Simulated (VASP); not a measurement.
Here is a VASP 6.6.1 calculation.

Contents of INCAR:

```
SYSTEM = Ga20As20H3N
PREC = Accurate
ENCUT = 400
EDIFF = 1E-7
ISMEAR = 0
SIGMA = 0.03
LREAL = Auto
LASPH = .True.
NELM = 60
ALGO = Fast
ISIF = 2
LWAVE = .False.
LCHARG = .False.
GGA = PE
IVDW = 12
ISYM = 0
```

The input KPOINTS:

```
Automatic mesh
0
Gamma
  3 2 1
  0 0 0
```

POSCAR

```
Ga20As20H3N
1.0
    7.9945492681      0.0000000000      0.0000000000
    0.0000000000     11.3060000000      0.0000000000
    0.0000000000      0.0000000000     23.4945492681
Ga As N H
20 20 1 3
Direct
    0.0000000000      0.0000000000      0.1064000000
    0.7499000000      0.2234000000      0.1989000000
    0.2502000000      0.2234000000      0.1989000000
    0.5000000000      0.0000000000      0.1064000000
    0.5000000000      0.9706000000      0.2744000000
    0.2518000000      0.2198000000      0.3695000000
    0.7482000000      0.2197000000      0.3695000000
    0.0000000000      0.9706000000      0.2744000000
    0.0000000000      0.0060000000      0.4298000000
    0.5000000000      0.0051000000      0.4298000000
    0.0000000000      0.5000000000      0.1064000000
    0.7503000000      0.7225000000      0.1992000000
    0.2497000000      0.7225000000      0.1992000000
    0.5000000000      0.5000000000      0.1064000000
    0.5000000000      0.4723000000      0.2745000000
    0.2500000000      0.7168000000      0.3725000000
    0.7500000000      0.7167000000      0.3725000000
    0.0000000000      0.4713000000      0.2752000000
    0.0000000000      0.5073000000      0.4322000000
    0.5000000000      0.4892000000      0.4402000000
    0.0000000000      0.3494000000      0.1871000000
    0.5000000000      0.3496000000      0.1867000000
    0.7500000000      0.1250000000      0.1064000000
    0.2500000000      0.1250000000      0.1064000000
    0.5000000000      0.3470000000      0.3608000000
    0.0000000000      0.3453000000      0.3625000000
    0.2499000000      0.0963000000      0.2825000000
    0.7502000000      0.0963000000      0.2825000000
    0.7496000000      0.1101000000      0.4619000000
    0.2504000000      0.1101000000      0.4619000000
    0.0000000000      0.8486000000      0.1866000000
    0.5000000000      0.8485000000      0.1867000000
    0.7500000000      0.6250000000      0.1064000000
    0.2500000000      0.6250000000      0.1064000000
    0.5000000000      0.8433000000      0.3615000000
    0.0000000000      0.8440000000      0.3615000000
    0.2497000000      0.5975000000      0.2835000000
    0.7503000000      0.5975000000      0.2834000000
    0.7488000000      0.6094000000      0.4637000000
    0.2512000000      0.6094000000      0.4636000000
    0.5000000000      0.3609000000      0.5068000000
    0.3971000000      0.3062000000      0.5041000000
    0.5000000000      0.3997000000      0.5461000000
    0.6030000000      0.3063000000      0.5041000000
```

Potentials or basis: VASP PAW PBE potentials, release 64 (Ga_d, As, N, H).

Command:

```bash
$ cat potpaw_PBE.64/Ga_d/POTCAR potpaw_PBE.64/As/POTCAR potpaw_PBE.64/N/POTCAR potpaw_PBE.64/H/POTCAR > POTCAR
$ mpirun -np 8 vasp_std > vasp.out
```

(1) Estimate the band gap on the k mesh.

(2) What does it give for the dispersion energy per atom?

(3) Estimate the largest force.

## Answers

(1) 0.26 eV, direct.

(2) -0.230 eV.

(3) 1.375 eV/Å.

Run time: the PBE+D3(BJ) single point behind this (44 atoms in its input) took 8.5 min on 8 MPI ranks of Intel Xeon Platinum 8559C (Emerald Rapids). The host was shared with other jobs.
